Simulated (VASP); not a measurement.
OSZICAR of a VASP run on CdF2 (fluorite):

OSZICAR:
```
       N       E                     dE             d eps       ncg     rms          rms(c)
DAV:   1     0.182470212548E+03    0.18247E+03   -0.14704E+04  1222   0.139E+03
DAV:   2    -0.522344941260E+01   -0.18769E+03   -0.18378E+03  1313   0.362E+02
DAV:   3    -0.129896826009E+02   -0.77662E+01   -0.77461E+01  1304   0.833E+01
DAV:   4    -0.130252164484E+02   -0.35534E-01   -0.35527E-01  1352   0.564E+00
DAV:   5    -0.130253249612E+02   -0.10851E-03   -0.10851E-03  1296   0.282E-01    0.959E+00
RMM:   6    -0.116504905364E+02    0.13748E+01   -0.40948E+00  1190   0.149E+01    0.814E+00
RMM:   7    -0.116198322689E+02    0.30658E-01   -0.16110E-01  1190   0.380E+00    0.384E+00
RMM:   8    -0.116000675716E+02    0.19765E-01   -0.42835E-02  1190   0.227E+00    0.109E+00
RMM:   9    -0.115998170850E+02    0.25049E-03   -0.48673E-03  1190   0.847E-01    0.126E-01
RMM:  10    -0.116002360588E+02   -0.41897E-03   -0.28634E-03  1190   0.394E-01    0.114E-01
RMM:  11    -0.116001047446E+02    0.13131E-03   -0.58440E-04  1183   0.195E-01    0.283E-02
RMM:  12    -0.116001124827E+02   -0.77381E-05   -0.33735E-05   893   0.551E-02
   1 F= -.11600112E+02 E0= -.11600112E+02  d E =-.116001E+02
```

### Question
Which electronic solver shows in the log?

### Answer
It is blocked Davidson (ALGO = Normal, or the opening steps of other solvers) and then RMM-DIIS (ALGO = Fast or VeryFast). The INCAR had ALGO = Fast.

### Question
Can the final energy be trusted as converged?

### Answer
Self-consistency was reached. It stopped with EDIFF = 1E-5, NELM = 100, NSW = 20 and EDIFFG = -0.03 after 1 ionic step (PBEsol GGA, plane waves, VASP's PBE PAW potentials (set 64)).

The compound is CdF2 in the fluorite structure. It was relaxed first.
